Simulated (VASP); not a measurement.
# NaCa (P4/mmm) in VASP: relaxation of volume and atoms at fixed shape with r2SCAN

Aim: the relaxation of volume and atoms at fixed shape of NaCa with r2SCAN.

Program: VASP 6.6.1. These are calculated values, not measurements. Logs are shortened: lines on timing, memory, paths and dates and some standing lists are left out, and cuts for length are marked.

## 1. The cell of the first run

Symmetry: P4/mmm, No. 123, tetragonal system. The conventional cell has a = 3.882 Å, b = 3.882 Å, c = 5.490 Å, α = 90.00°, β = 90.00°, γ = 90.00°. Within 5.1 Å of Na (site symmetry 4/mmm) lie 4 Na at 3.88 Å and 8 Ca at 3.88 Å. Within 5.1 Å of Ca (site symmetry 4/mmm) lie 8 Na at 3.88 Å and 4 Ca at 3.88 Å.

## 2. Relaxation of volume and atoms at fixed shape, r2SCAN

File POSCAR:

```
NaCa
1.0
    5.4900000000      0.0000000000      0.0000000000
    0.0000000000      5.4900000000      0.0000000000
    0.0000000000      0.0000000000      5.4900000000
Na Ca
2 2
Direct
    0.0000000000      0.0000000000      0.0000000000
    0.0000000000      0.5000000000      0.5000000000
    0.5000000000      0.0000000000      0.5000000000
    0.5000000000      0.5000000000      0.0000000000
```

File INCAR.step1:

```
SYSTEM = NaCa
PREC     = Accurate       ! precision mode
ENCUT    = 600            ! plane-wave cutoff, eV
ISMEAR   = 0              ! smearing method
SIGMA    = 0.1            ! smearing width, eV
LREAL    = .False.        ! projectors in reciprocal space
LASPH    = .True.         ! aspherical terms in the spheres
NELM     = 60             ! most SCF steps
GGA      = PE             ! functional
ALGO     = Normal         ! electronic algorithm
EDIFF    = 1E-4           ! SCF threshold, eV
LWAVE    = .True.         ! write WAVECAR
LCHARG   = .False.        ! write CHGCAR
```

File INCAR.step2:

```
SYSTEM = NaCa
PREC     = Accurate       ! precision mode
ENCUT    = 600            ! plane-wave cutoff, eV
EDIFF    = 1E-7           ! SCF threshold, eV
ISMEAR   = 0              ! smearing method
SIGMA    = 0.1            ! smearing width, eV
LREAL    = .False.        ! projectors in reciprocal space
LASPH    = .True.         ! aspherical terms in the spheres
NELM     = 60             ! most SCF steps
ALGO     = Normal         ! electronic algorithm
ISIF     = 8              ! what is computed and relaxed
LWAVE    = .False.        ! write WAVECAR
LCHARG   = .False.        ! write CHGCAR
METAGGA  = R2SCAN         ! meta-GGA
LMIXTAU  = .True.       
IBRION   = 2              ! ionic algorithm
NSW      = 80             ! ionic steps
EDIFFG   = -0.01          ! ionic threshold
ISTART   = 1
```

File KPOINTS:

```
regular mesh
0
Gamma
  4 4 4
  0 0 0
```

Potentials or basis: VASP PAW PBE potentials, release 64 (Na_pv, Ca_sv).

Launch:

```console
$ cat potpaw_PBE.64/Na_pv/POTCAR potpaw_PBE.64/Ca_sv/POTCAR > POTCAR
$ cp INCAR.step1 INCAR
$ mpirun -np 1 vasp_std > vasp.out
$ cp INCAR.step2 INCAR
$ mpirun -np 1 vasp_std > vasp.out
```

OUTCAR:

```text
SYSTEM = NaCa
   PREC = Accurate
   ENCUT = 600
   EDIFF = 1E-7
   ISMEAR = 0
   LREAL = .False.
   LASPH = .True.
   NELM = 60
   ISIF = 8
   METAGGA = R2SCAN
   IBRION = 2
   NSW = 80
   EDIFFG = -0.01
   ISTART = 1

 ion  position               nearest neighbor table
   1  0.000  0.000  0.000-
   2  0.000  0.500  0.500-
   3  0.500  0.000  0.500-
   4  0.500  0.500  0.000-

  LATTYP: Found a simple cubic cell.
 ALAT       =     5.4900000000

  Lattice vectors:

 A1 = (   5.4900000000,   0.0000000000,   0.0000000000)
 A2 = (   0.0000000000,   5.4900000000,   0.0000000000)
 A3 = (   0.0000000000,   0.0000000000,   5.4900000000)

Analysis of symmetry for initial positions (statically):
=====================================================================
 Subroutine PRICEL returns following result:

  LATTYP: Found a simple tetragonal cell.
 ALAT       =     3.8820162287
 C/A-ratio  =     1.4142135624

  Lattice vectors:

 A1 = (   0.0000000000,   2.7450000000,  -2.7450000000)
 A2 = (   0.0000000000,   2.7450000000,   2.7450000000)
 A3 = (   5.4900000000,   0.0000000000,   0.0000000000)

   2 primitive cells build up your supercell.

 Routine SETGRP: Setting up the symmetry group for a
 simple cubic supercell.

 Subroutine GETGRP returns: Found 16 space group operations
 (whereof 16 operations were pure point group operations)
 out of a pool of 48 trial point group operations.

The static configuration has the point symmetry D_4h.

Analysis of symmetry for dynamics (positions and initial velocities):
=====================================================================
 Subroutine PRICEL returns following result:

  LATTYP: Found a simple tetragonal cell.
 ALAT       =     3.8820162287
 C/A-ratio  =     1.4142135624

  Lattice vectors:

 A1 = (   0.0000000000,   2.7450000000,  -2.7450000000)
 A2 = (   0.0000000000,   2.7450000000,   2.7450000000)
 A3 = (   5.4900000000,   0.0000000000,   0.0000000000)

   2 primitive cells build up your supercell.

 Routine SETGRP: Setting up the symmetry group for a
 simple cubic supercell.

 Subroutine GETGRP returns: Found 16 space group operations
 (whereof 16 operations were pure point group operations)
 out of a pool of 48 trial point group operations.

The dynamic configuration has the point symmetry D_4h.

 Subroutine INISYM returns: Found 16 space group operations
 (whereof 16 operations are pure point group operations),
 and found     2 'primitive' translations

----------------------------------------------------------------------------------------

                                     Primitive cell

  volume of cell :      82.7346

  direct lattice vectors                    reciprocal lattice vectors
     0.000000000  2.745000000 -2.745000000     0.000000000  0.182149362 -0.182149362
     0.000000000  2.745000000  2.745000000     0.000000000  0.182149362  0.182149362
     5.490000000  0.000000000  0.000000000     0.182149362  0.000000000  0.000000000

  length of vectors
     3.882016229  3.882016229  5.490000000     0.257598099  0.257598099  0.182149362

  position of ions in fractional coordinates (direct lattice)
     0.000000000  0.000000000  0.000000000
     0.500000000  0.500000000  0.500000000

  ion indices of the primitive-cell ions
   primitive index   ion index
                 1           1
                 2           3

----------------------------------------------------------------------------------------

 KPOINTS: regular mesh

Automatic generation of k-mesh.
 Grid dimensions read from file:
 generate k-points for:    4    4    4

 Generating k-lattice:

  Cartesian coordinates                     Fractional coordinates (reciprocal lattice)
     0.045537341  0.000000000  0.000000000     0.250000000  0.000000000  0.000000000
     0.000000000  0.045537341  0.000000000     0.000000000  0.250000000  0.000000000
     0.000000000  0.000000000  0.045537341     0.000000000  0.000000000  0.250000000

  Length of vectors
     0.045537341  0.045537341  0.045537341

  Shift w.r.t. Gamma in fractional coordinates (k-lattice)
     0.000000000  0.000000000  0.000000000

 Subroutine IBZKPT returns following result:
 ===========================================

 Found     18 irreducible k-points:

 Following reciprocal coordinates:
            Coordinates               Weight
  0.000000  0.000000  0.000000      1.000000
  0.250000  0.000000  0.000000      2.000000
  0.000000  0.250000  0.000000      4.000000
  0.500000  0.000000  0.000000      1.000000
  0.000000  0.500000  0.000000      2.000000
  0.250000  0.250000  0.000000      8.000000
[... 10 lines left out ...]
  0.250000  0.500000  0.500000      2.000000
  0.500000  0.500000  0.500000      1.000000
   k-points           NKPTS =     18   k-points in BZ     NKDIM =     18   number of bands    NBANDS=     21
   number of dos      NEDOS =    301   number of ions     NIONS =      4
   total plane-waves  NPLWV = 110592
   dimension x,y,z NGX =    48 NGY =   48 NGZ =   48
   dimension x,y,z NGXF=    96 NGYF=   96 NGZF=   96
   ions per type =               2   2
   NGX,Y,Z   is equivalent  to a cutoff of  14.54, 14.54, 14.54 a.u.
   NGXF,Y,Z  is equivalent  to a cutoff of  29.07, 29.07, 29.07 a.u.
 SYSTEM =  NaCa
   PREC   = accura    normal or accurate (medium, high low for compatibility)
   ISTART =      1    job   : 0-new  1-cont  2-samecut
   ICHARG =      0    charge: 1-file 2-atom 10-const
   ISPIN  =      1    spin polarized calculation?
   LNONCOLLINEAR =      F non collinear calculations
   LSORBIT =      F    spin-orbit coupling
   LASPH  =      T    aspherical Exc in radial PAW
   ENCUT  =  600.0 eV  44.10 Ry    6.64 a.u.  10.96 10.96 10.96*2*pi/ulx,y,z
   NELM   =     60;   NELMIN=  2; NELMDL=  0     # of ELM steps
   EDIFF  = 0.1E-06   stopping-criterion for ELM
   LREAL  =      F    real-space projection
   EDIFFG = -.1E-01   stopping-criterion for IOM
   NSW    =     80    number of steps for IOM
   IBRION =      2    ionic relax: 0-MD 1-quasi-New 2-CG
   NFREE  =      1    steps in history (QN), initial steepest desc. (CG)
   ISIF   =      8    stress and relaxation
   ISYM   =      2    0-nonsym 1-usesym 2-fastsym
   POTIM  = 0.5000    time-step for ionic-motion
   TEBEG  =    0.0;   TEEND  =   0.0 temperature during run
   PSTRESS=    0.0 pullay stress
   NELECT =      34.0000    total number of electrons
   NUPDOWN=      -1.0000    fix difference up-down
   EMIN   =  10.00;   EMAX   =-10.00  energy-range for DOS
   EFERMI =   0.00;   METHOD = LEGACY
   ISMEAR =     0;   SIGMA  =   0.10  broadening in eV -4-tet -1-fermi 0-gaus
   EFERMI_NEDOS =   21; number of points for ismear=-14 and -15
   IALGO  =     38    algorithm
   IMIX   =      4    mixing-type and parameters
     AMIX     =   0.40;   BMIX     =  1.00
     AMIX_MAG =   1.60;   BMIX_MAG =  1.00
  volume/ion in A,a.u.               =      41.37       279.16
  Fermi-wavevector in a.u.,A,eV,Ry     =   0.966041  1.825552 12.697430  0.933235
  Thomas-Fermi vector in A             =   2.095809
   LORBIT       =      0    0 simple, 1 ext, 2 COOP (PROOUT), +10 PAW based schemes
   METAGGA = R2SCAN    functional components
   LHFCALC =     F    Hartree Fock is set to
   AEXX    =    0.0000 exact exchange contribution
   IVDW    =     0    specifies the selected vdW correction
   LEPSILON=     F    determine dielectric tensor
   LRPA    =     F    only Hartree local field effects (RPA)
 conjugate gradient relaxation of ions
 non-spin polarized calculation
 Gauss-broadening in eV      SIGMA  =   0.10
  energy-cutoff  :      600.00
  volume of cell :      165.47
 maximum number of plane-waves:      5552
 NGX is ok and might be reduce to    48
   NGX = 21   NGY = 21   NGZ = 21

--------------------------------------- Ionic step        1  -------------------------------------------

 number of electron      34.0000014 magnetization

 Free energy of the ion-electron system (eV)
  ---------------------------------------------------
  ext. energy  EPLUGINS =         0.00000000
  ---------------------------------------------------
  free energy    TOTEN  =       -20.82476067 eV

  energy without entropy =      -20.80323604  energy(sigma->0) =      -20.81399835

------------------------ aborting loop because EDIFF is reached ----------------------------------------

  FORCE on cell =-STRESS in cart. coord.  units (eV):
  Direction    XX          YY          ZZ          XY          YZ          ZX
  --------------------------------------------------------------------------------------
  -------------------------------------------------------------------------------------
  Total       -0.3493214     -0.1795807     -0.1795807     -0.0000000     -0.0000000      0.0000000
  in kB       -3.3823519     -1.7388146     -1.7388146     -0.0000000     -0.0000000      0.0000000
  external PRESSURE =      -2.2866603 kB  Pullay stress =       0.0000000 kB

 VOLUME and BASIS-vectors are now :
 -----------------------------------------------------------------------------
  energy-cutoff  :      600.00
  volume of cell :      165.47
      direct lattice vectors                 reciprocal lattice vectors
     5.490000000  0.000000000  0.000000000     0.182149362  0.000000000  0.000000000
     0.000000000  5.490000000  0.000000000     0.000000000  0.182149362  0.000000000
     0.000000000  0.000000000  5.490000000     0.000000000  0.000000000  0.182149362
[... 77 lines left out ...]
 POSITION                                       TOTAL-FORCE (eV/Angst)
 -----------------------------------------------------------------------------------
      0.00000      0.00000      0.00000        -0.000000     -0.000000     -0.000000
      0.00000      2.73320      2.73320        -0.000000     -0.000000     -0.000000
      2.73320      0.00000      2.73320         0.000000      0.000000      0.000000
      2.73320      2.73320      0.00000         0.000000      0.000000      0.000000
 -----------------------------------------------------------------------------------
    total drift:                                0.000000      0.000000     -0.000000

  FREE ENERGIE OF THE ION-ELECTRON SYSTEM (eV)
  ---------------------------------------------------
  free  energy   TOTEN  =       -20.8272571095 eV

  energy  without entropy=      -20.8059524320  energy(sigma->0) =      -20.81660477

--------------------------------------- Ionic step        4  -------------------------------------------

 number of electron      34.0000017 magnetization

 Free energy of the ion-electron system (eV)
  ---------------------------------------------------
  ext. energy  EPLUGINS =         0.00000000
  ---------------------------------------------------
  free energy    TOTEN  =       -20.82801894 eV

  energy without entropy =      -20.80688298  energy(sigma->0) =      -20.81745096

 E-fermi :   1.2266     XC(G=0):  -7.5843

 val. band max:        1.2080762095   @ k =   0.2500   0.0000   0.0000
 cond. band min:       1.2482135801   @ k =   0.2500   0.0000   0.5000
 fundamental gap:      0.0401373706
 Fermi energy:         1.2265953255

 k-point     1 :       0.0000    0.0000    0.0000
  band No.  band energies     occupation
      1     -43.1398      2.00000
      2     -43.1286      2.00000
      3     -24.3716      2.00000
      4     -24.3716      2.00000
      5     -24.3584      2.00000
      6     -24.3584      2.00000
[... 13 lines left out ...]
     20       2.4638      0.00000
     21       2.4638      0.00000
[... 428 lines left out ...]
 POSITION                                       TOTAL-FORCE (eV/Angst)
 -----------------------------------------------------------------------------------
      0.00000      0.00000      0.00000         0.000000     -0.000000     -0.000000
      0.00000      2.72525      2.72525         0.000000     -0.000000     -0.000000
      2.72525      0.00000      2.72525         0.000000      0.000000      0.000000
      2.72525      2.72525      5.45050         0.000000      0.000000      0.000000
 -----------------------------------------------------------------------------------
    total drift:                                0.000000     -0.000000     -0.000000

  FREE ENERGIE OF THE ION-ELECTRON SYSTEM (eV)
  ---------------------------------------------------
  free  energy   TOTEN  =       -20.8280189410 eV

  energy  without entropy=      -20.8068829825  energy(sigma->0) =      -20.81745096

 reached required accuracy - stopping structural energy minimisation
```

Wall time 13 min (1 thread of AMD EPYC 9R45 (Zen 5), shared host); peak memory 0.38 GiB.

What came out:

```
Free energy                           : -20.8280 eV
Relaxed volume                        : 40.48 Å³/atom
Relaxed cell                          : a = 5.451 Å, b = 5.451 Å, c = 5.451 Å, α = 90.00°, β = 90.00°, γ = 90.00°
Space group after relaxing (to 0.1 Å) : P4/mmm (No. 123)
Energy gained by relaxing             : 0.8 meV/atom
Ionic steps                           : 4
Pressure after relaxing               : 0.0 GPa
Band gap on the k mesh                : zero (bands 17 and 18 overlap by 2.15 eV)
```

The path:
| step | energy change (eV) | largest force (eV/Å) | pressure (GPa) | volume (Å³) |
| --- | --- | --- | --- | --- |
| 1 | 0.0000 | 0.0000 | -0.23 | 165.47 |
| 2 | -0.0018 | 0.0000 | -0.15 | 164.06 |
| 3 | -0.0025 | 0.0000 | -0.11 | 163.35 |
| 4 | -0.0033 | 0.0000 | -0.02 | 161.92 |

Final structure:
```cif
data_structure
_symmetry_space_group_name_H-M 'P 1'
_symmetry_Int_Tables_number 1
_cell_length_a 5.4505
_cell_length_b 5.4505
_cell_length_c 5.4505
_cell_angle_alpha 90.000
_cell_angle_beta 90.000
_cell_angle_gamma 90.000
_cell_volume 161.92
loop_
_atom_site_label
_atom_site_type_symbol
_atom_site_fract_x
_atom_site_fract_y
_atom_site_fract_z
_atom_site_occupancy
Na1 Na 0.00000 0.00000 0.00000 1
Na2 Na 0.00000 0.50000 0.50000 1
Ca1 Ca 0.50000 0.00000 0.50000 1
Ca2 Ca 0.50000 0.50000 0.00000 1
```

Caveat: the highest band is partly filled, so the run has too few bands; the PAW data sets were made with another functional, which shifts forces and pressure a little.

The gap in the log of VASP goes by the Fermi energy; the results here count the filled bands.